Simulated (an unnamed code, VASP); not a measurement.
# Cross-check of InP between VASP and the unnamed code

Aim: how closely do two programs agree when they are given the same cell, functional and k mesh? The cell is generated by rule, not measured, and may not be a known phase. Of the first pair: The structure shown is the start of the unnamed-code relaxation below; VASP solves that cell, so the two are compared at the walk's first step.

Method: plane waves, with VASP 6.6.1 beside it; r2SCAN, in the unnamed code.

**1. Starting point**

Symmetry: R3m, No. 160, trigonal system. Conventional cell: a = 4.377 Å, b = 4.377 Å, c = 10.044 Å, α = 90.00°, β = 90.00°, γ = 120.00°. Nearest to In lie 4 P at 2.51 to 2.66 Å. Nearest to P lie 4 In at 2.51 to 2.66 Å. Farther neighbours are not listed.

Coordinates:

```cif
data_structure
_symmetry_space_group_name_H-M 'R3m:H'
_symmetry_Int_Tables_number 160
_cell_length_a 4.3770
_cell_length_b 4.3770
_cell_length_c 10.0441
_cell_angle_alpha 90.000
_cell_angle_beta 90.000
_cell_angle_gamma 120.000
_cell_volume 166.65
loop_
_atom_site_label
_atom_site_type_symbol
_atom_site_symmetry_multiplicity
_atom_site_Wyckoff_symbol
_atom_site_fract_x
_atom_site_fract_y
_atom_site_fract_z
_atom_site_occupancy
In1 In 3 a 0.00000 0.00000 0.00000 1
P1 P 3 a 0.33333 0.66667 0.91667 1
```

**2. The unnamed code: relaxation, r2SCAN**

The unnamed code runs on its default PAW (the set named soft_2) files.

The two programs are compared at the cell with which this relaxation starts, whose forces are those of its first step.

input.yaml

```yaml
crystal:
  lattice:
    - [4.377, 0.0, 0.0]
    - [-2.1885, 3.7905931924, 0.0]
    - [0.0, 0.0, 10.0441471594]
  atoms:
    - { symbol: In, position: [0.0, 0.0, 0.0] }
    - { symbol: P, position: [0.0, 0.0, 0.25] }
    - { symbol: In, position: [0.3333333333, 0.6666666667, 0.3333333333] }
    - { symbol: P, position: [0.3333333333, 0.6666666667, 0.5833333333] }
    - { symbol: In, position: [0.6666666667, 0.3333333333, 0.6666666667] }
    - { symbol: P, position: [0.6666666667, 0.3333333333, 0.9166666667] }
kpoints:
  mp_grid: { grid: [6, 6, 4] }
scf:
  occupations: { method: fixed }
  max_iter: 120
hamiltonian:
  xc: r2scan
output: {}
relax:
  f_tol: 0.01
  max_steps: 40
  cell: { fix: [a, b, angles] }
```

Launch:

```bash
dft run input.yaml --threads 4 --pin off --max-ram 10240MiB --backend cpu --events-out ev --progress --plain --runs-dir out
```

Numbers of over 12 decimals in the logs are rounded to 6 here.

Output:

```text
Engine: dft, aarch64-unknown-linux-gnu
Pseudopotentials: kind: paw
Pseudopotential: In, paw, valence charge 13, recommended cutoff 500 eV (meta_gga), In.paw
Pseudopotential: P, paw, valence charge 5, recommended cutoff 500 eV (meta_gga), P.paw
Functional definition: r2SCAN
  parameter k0 = 0.174
  parameter k1 = 0.065
  parameter a1 = 4.9479
  exchange = r2scan_x(k0 = k0, k1 = k1, a1 = a1)
  correlation = r2scan_c
Crystal: 6 atoms, lattice volume = 166.647 Å³
Basis set: ecut = 500 eV, 4135 PW (Γ), exchange–correlation on 128×128×300 points (64 copies of the dense FFT grid, shifted against one another)
Bands: 33, of which v1, the nominal top of the filled ones, is band 27 counted from 1 (26 counted from 0)
Symmetry: 18 space group operations
Space group: R3m (ITA 160), of the structure as read, at distance tolerance 5.5e-5 Å
k-points: 24 of 144 (time reversal used)
Non-local potential: In, projectors of the file, l = 0: 2, l = 1: 2, l = 2: 2, l = 3: 2
Non-local potential: P, projectors of the file, l = 0: 2, l = 1: 2, l = 2: 2
PAW form: soft (Blöchl's): semilocal exchange-correlation on the pseudo side does not see the compensation charge
PAW frozen core: In, regenerated for the run's functional (the file was generated under x = pbe(κ = 0.804, μ = 0.219515), c = pbe(β = 0.066725))
PAW frozen core: P, regenerated for the run's functional (the file was generated under x = pbe(κ = 0.804, μ = 0.219515), c = pbe(β = 0.066725))
PAW one-centre angular grid: In, 590 points (default); XC on 289 of its mesh's 2783 points in the sphere
PAW one-centre angular grid: P, 302 points (default); XC on 160 Gauss nodes
Initial density: superposition of atomic densities (neutral atoms: chi_scale 0, normalization atom), corrected by the library's trained network
Initial wavefunctions: pseudopotential atomic-orbital guess
Functional: x = r2scan, c = r2scan; τ floored in thin density (d = 2e-4 eV/Å³)
SCF iter   1: F=—  HF=-19114.850622 eV  |F-HF|=—  |Δ(HF+E_count)|=         —  Δρ=6.42e-3  dr2=5.19e-2  dr2_τ=2.42e-2  ethr=1.77e-3  ⟨swp⟩=5.2  Hψ=3198  notcnv=0  defer=74
preconditioner: auto → Resta (q_TF=auto, 2.261 Å⁻¹)  ε∞=3.4  [insulator: Δε(μ)=0.497 eV  Ē_g=13.687 eV  n_scr=36 (ndim 8)  ℏωp=21.1 eV  f_vac=0.039  ε∞_Penn≈3.4]
SCF iter   2: F=—  HF=-19114.863406 eV  |F-HF|=—  |Δ(HF+E_count)|=   1.28e-2  Δρ=2.54e-3  dr2=7.52e-3  dr2_τ=2.80e-4  ethr=9.61e-5  ⟨swp⟩=3.1  Hψ=1739  notcnv=0  defer=90
SCF iter   3: F=—  HF=-19114.863788 eV  |F-HF|=—  |Δ(HF+E_count)|=   3.81e-4  Δρ=8.46e-4  dr2=1.15e-3  dr2_τ=2.20e-5  ethr=1.39e-5  ⟨swp⟩=2.6  Hψ=1140  notcnv=0  defer=65
automatic band count: iteration 3 solves 32 bands in place of 33: the levels show a gap, and the empty bands left out lie too high to hold charge; the band table lists the bands solved (type scf.n_extra_bands for more)
SCF iter   4: F=—  HF=-19114.864025 eV  |F-HF|=—  |Δ(HF+E_count)|=   2.38e-4  Δρ=1.02e-4  dr2=2.32e-5  dr2_τ=5.04e-7  ethr=2.14e-6  ⟨swp⟩=2.3  Hψ=1132  notcnv=0  defer=64
SCF iter   5: F=—  HF=-19114.864040 eV  |F-HF|=—  |Δ(HF+E_count)|=   1.43e-5  Δρ=2.76e-5  dr2=1.15e-6  dr2_τ=6.36e-8  ethr=4.30e-8  ⟨swp⟩=2.0  Hψ=1391  notcnv=0  defer=56
SCF iter   6: F=-19114.864040 eV  HF=-19114.864040 eV  |F-HF|=3.55e-8  |Δ(HF+E_count)|=   7.30e-8  Δρ=6.35e-6  dr2=8.48e-8  dr2_τ=5.36e-9  ethr=1.85e-10  ⟨swp⟩=5.8  Hψ=3089  notcnv=0
SCF 1 converged in 6 iterations: F = -19114.864040 eV  dr2 = 8.48e-8
  greatest PAW one-centre occupation: 0.982 electrons in one spin orbital (limit 2), on the In atom at site 4 (counted from 0), in its partial waves of l = 2
relax step   1: F+E_penalty+E_count = -19114.86403976 eV  Δ(F+E_penalty+E_count) = +0.000e0 eV  max|allowed force component| = 5.064e-1 eV/Å  Δτ_max = 0.0000 Å  P = -3.901 GPa  Ω = 166.647 Å³  fix = [a, b, alpha, beta, gamma]  reactions: a -6.422, b -6.422 GPa  (6 SCF iters, dr2 threshold 1.00e-7 eV, accepted)
[...]
relax step   2: F+E_penalty+E_count = -19114.90059124 eV  Δ(F+E_penalty+E_count) = -3.655e-2 eV  max|allowed force component| = 1.142e-1 eV/Å  Δτ_max = 0.0549 Å  P = -3.266 GPa  Ω = 163.020 Å³  energy of the carried Pulay correction = +3.061e-4 eV  fix = [a, b, alpha, beta, gamma]  reactions: a -5.395, b -5.395 GPa  (6 SCF iters, dr2 threshold 6.00e-7 eV, accepted)
[...]
relax step   3: F+E_penalty+E_count = -19114.91367330 eV  Δ(F+E_penalty+E_count) = -1.308e-2 eV  max|allowed force component| = 1.642e-2 eV/Å  Δτ_max = 0.0165 Å  P = -3.874 GPa  Ω = 165.254 Å³  energy of the carried Pulay correction = +1.168e-4 eV  fix = [a, b, alpha, beta, gamma]  reactions: a -5.805, b -5.805 GPa  (6 SCF iters, dr2 threshold 6.00e-7 eV, accepted)
[...]
relax step   4: F+E_penalty+E_count = -19114.91373488 eV  Δ(F+E_penalty+E_count) = -6.158e-5 eV  max|allowed force component| = 1.199e-4 eV/Å  Δτ_max = 0.0015 Å  P = -3.890 GPa  Ω = 165.346 Å³  energy of the carried Pulay correction = +1.091e-4 eV  fix = [a, b, alpha, beta, gamma]  reactions: a -5.834, b -5.834 GPa  (5 SCF iters, dr2 threshold 1.69e-8 eV, accepted)
[...]
relax step   5: F+E_penalty+E_count = -19114.91361852 eV  Δ(F+E_penalty+E_count) = +1.164e-4 eV  max|allowed force component| = 1.169e-4 eV/Å  Δτ_max = 0.0000 Å  P = -3.891 GPa  Ω = 165.346 Å³  fix = [a, b, alpha, beta, gamma]  reactions: a -5.834, b -5.834 GPa  stress off target by 5.08e-3 GPa on what of the cell is left free  SCF on the basis re-selected at this cell (its energy is not comparable with the rows above)  (4 SCF iters)
basis re-selected at this cell: Δ(F+E_penalty+E_count) = +1.164e-4 eV, ΔP = -0.001 GPa vs the last step (what re-selecting the basis moved, of the pressure what is left beyond the Pulay correction that the steps carried, after the strain that the cell walked since its last selection, with what the two solves' SCF thresholds leave and, on support functions, any second-order correction that the steps lacked; it is no m [...]
SCF converged after 4 iterations
Free energy (F): -19114.913619 eV
Harris-Foulkes:  -19114.913619 eV  (|F-HF|=4.00e-11)
Internal energy: -19114.913619 eV  (E = F + TS)
E sigma→0 (E₀):  -19114.913619 eV
Fermi energy:    5.882849 eV
--- Per-component energies (eV) ---
  E_band       = -233.803383
  E_kinetic    = 931.616647
  E_local      = -4361.156851  (includes V_loc(G=0)·N_el)
  E_nonlocal   = 1203.845572
  E_hartree    = 1718.367992
  E_xc         = -773.247799
  E_vxc        = -508.520047  (∫ρ·V_xc dr)
  E_paw        = -14283.824010  (= ΣΔE_a)
  E_vpaw       = -966.870368  (= ΣTr[D̂ρ^β])
  E_aug_tail   = 0.000025  (compensation charges beyond the density's cutoff)
  E_vtau       = 30.545656  (kinetic-family band-sum trace: ∫τ·v_τ [+ j·A + Jᵃ·Aᵃ] dr)
  E_ewald      = -3553.139305
  E_core_change = 2.624111  (= ΣΔE_core)
  E_smearing   = -0.000000  (= −TS)
  E_closure    = -0.000000  (closes the sum)
  Σ components = -19114.913619   (vs F -19114.913619, Δ=0.00e0)
--- Forces (eV/Å), atoms counted from 1 ---
  atom   1  In     0.00000000     0.00000000    -0.00011624
  atom   2  P     -0.00000000    -0.00000000     0.00011752
  atom   3  In    -0.00000000     0.00000000    -0.00011624
  atom   4  P     -0.00000000    -0.00000000     0.00011752
  atom   5  In    -0.00000000     0.00000000    -0.00011624
  atom   6  P      0.00000000    -0.00000000     0.00011752
  max |Σ_I F_I| component: 3.86e-6 eV/Å
--- Stress (GPa, compression-positive) ---
       -5.834184       0.000000       0.000000
       -0.000000      -5.834184      -0.000000
        0.000000      -0.000000      -0.005080
  P = ⅓ Tr σ = -3.8911 GPa (-38.911 kbar)
--- Relaxed structure (4 steps of the walk, 4 accepted, 1 SCFs on fresh bases) ---
  F+E_penalty+E_count = -19114.91361852 eV   max|allowed force component| = 1.169e-4 eV/Å   (the final SCF, on the basis selected at the relaxed cell)
  cell:  # Å, volume = 165.3455 Å³
    - [4.377000, 0, 0]
    - [-2.188500, 3.790593, 0]
    - [0, 0, 9.965720]
  atoms:
    - { symbol: In, position: [-3.1131953092424723e-19, 0, -0.0036659] }
    - { symbol: P, position: [3.113195309242473e-19, 0, 0.253666] }
    - { symbol: In, position: [0.333333, 0.666667, 0.329667] }
    - { symbol: P, position: [0.333333, 0.666667, 0.586999] }
    - { symbol: In, position: [0.666667, 0.333333, 0.663001] }
    - { symbol: P, position: [0.666667, 0.333333, 0.920333] }
```

Run time: 20 s. Hardware: 4 threads of Arm Neoverse V2, shared host; peak memory 0.74 GiB.

In the SCF lines HF is the Harris–Foulkes energy and dr2 the Hartree energy of the density residual, in eV; the loop may stop once dr2 is under the threshold and the program's other checks hold. Hψ counts applications of the Hamiltonian.

**3. VASP: single point, r2SCAN, start cell, pair 1**

The same cell, functional and mesh now go to VASP, with its own data sets.

Lines of VASP's logs that name or quote its potential files are left out.

INCAR

```
SYSTEM = InP
PREC = Accurate
ENCUT = 440
EDIFF = 1E-06
NELM = 120
ISMEAR = 0
SIGMA = 0.01
LREAL = .FALSE.
ALGO = Normal
METAGGA = R2SCAN
LASPH = .TRUE.
NBANDS = 33
LORBIT = 11
LWAVE = .FALSE.
LCHARG = .FALSE.
ISIF = 2
GGA_COMPAT = .FALSE.
EFERMI = MIDGAP
LMIXTAU = .TRUE.
KPAR = 2
```

POSCAR

```
InP
1.0
    4.3770000000      0.0000000000      0.0000000000
   -2.1885000000      3.7905930000      0.0000000000
    0.0000000000      0.0000000000     10.0441470000
In P
3 3
Direct
    0.0000000000      0.0000000000      0.0000000000
    0.3333333333      0.6666666667      0.3333333333
    0.6666666667      0.3333333333      0.6666666667
    0.0000000000      0.0000000000      0.2500000249
    0.3333333333      0.6666666667      0.5833333582
    0.6666666667      0.3333333333      0.9166666916
```

KPOINTS

```
Automatic mesh
0
Gamma
6 6 4
0 0 0
```

The projector-augmented-wave data sets are In_d and P (PBE family, release 64).

Launch:

```bash
mpirun -np 2 vasp_std
```

Output:

```text
[banner, memory and clock lines left out]
running    2 mpi-ranks, on    1 nodes
 distrk:  each k-point on    1 cores,    2 groups
 distr:  one band on    1 cores,    1 groups

 POSCAR found type information on POSCAR InP
 POSCAR found :  2 types and       6 ions
|                                                                             |
|               ----> ADVICE to this user running VASP <----                  |
|                                                                             |
|     You enforced a specific xc type in the INCAR file but a different       |
|     [... a line on the potential file left out ...]
|     I HOPE YOU KNOW WHAT YOU ARE DOING!                                     |
|                                                                             |

 LDA part: xc-table for (None), standard interpolation
 POSCAR, INCAR and KPOINTS ok, starting setup
 FFT: planning ... GRIDC
 FFT: planning ... GRID_SOFT
 FFT: planning ... GRID
 WAVECAR not read
 entering main loop
       N       E                     dE             d eps       ncg     rms          rms(c)
DAV:   1     0.393351609094E+03    0.39335E+03   -0.22919E+04  1584   0.166E+03
DAV:   2    -0.517461756034E+02   -0.44510E+03   -0.43676E+03  1610   0.422E+02
DAV:   3    -0.104795503222E+03   -0.53049E+02   -0.52214E+02  1964   0.170E+02
DAV:   4    -0.107275645060E+03   -0.24801E+01   -0.24720E+01  1975   0.384E+01
DAV:   5    -0.107415733261E+03   -0.14009E+00   -0.14006E+00  2696   0.777E+00    0.115E+01
DAV:   6    -0.101339640794E+03    0.60761E+01   -0.58989E+00  2114   0.396E+01    0.622E+00
DAV:   7    -0.957013179491E+02    0.56383E+01   -0.14949E+00  1595   0.101E+01    0.274E+00
DAV:   8    -0.973957947645E+02   -0.16945E+01   -0.15145E+00  1606   0.971E+00    0.186E+00
DAV:   9    -0.965026735409E+02    0.89312E+00   -0.28106E-01  1633   0.486E+00    0.677E-01
DAV:  10    -0.963822644083E+02    0.12041E+00   -0.19634E-01  1867   0.366E+00    0.470E-01
DAV:  11    -0.965030248756E+02   -0.12076E+00   -0.56190E-02  1704   0.216E+00    0.387E-01
DAV:  12    -0.965015355813E+02    0.14893E-02   -0.17172E-03  2024   0.241E-01    0.425E-01
DAV:  13    -0.965022173211E+02   -0.68174E-03   -0.79839E-04  1771   0.211E-01    0.482E-01
DAV:  14    -0.965099434218E+02   -0.77261E-02   -0.17034E-03  1774   0.269E-01    0.499E-01
[...]
DAV:  26    -0.965371013233E+02    0.12766E-03   -0.83035E-05  2163   0.628E-02    0.159E-01
DAV:  27    -0.965370340321E+02    0.67291E-04   -0.42284E-05  2422   0.368E-02    0.123E-01
DAV:  28    -0.965369928319E+02    0.41200E-04   -0.12524E-05  1950   0.180E-02    0.111E-01
DAV:  29    -0.965369741428E+02    0.18689E-04   -0.36592E-05  1877   0.385E-02    0.705E-02
DAV:  30    -0.965369815056E+02   -0.73628E-05   -0.30550E-05  2077   0.287E-02    0.319E-02
DAV:  31    -0.965369891699E+02   -0.76643E-05   -0.82486E-06  1544   0.199E-02    0.129E-02
DAV:  32    -0.965369914023E+02   -0.22324E-05   -0.78130E-06  1538   0.148E-02    0.129E-02
DAV:  33    -0.965369912435E+02    0.15882E-06   -0.70666E-07   898   0.647E-03
   1 F= -.96536991E+02 E0= -.96536991E+02  d E =0.000000E+00
```

(Part 1 of 2 ends here.)

[Lines on the potential files, build, host, timing and source positions are cut from VASP's logs without a mark.]

[Logs are printed without paths, hosts, clocks, repeated set-up lines and the standing remarks that a program may print on its own settings, such as how far it seeks lower states.]

[Hosts, paths, dates, database ids (printed as entryN), source tags and the programs' standing remarks are cut or masked in the printed files.]

[VASP runs that did not converge can be left out without a line of their own.]
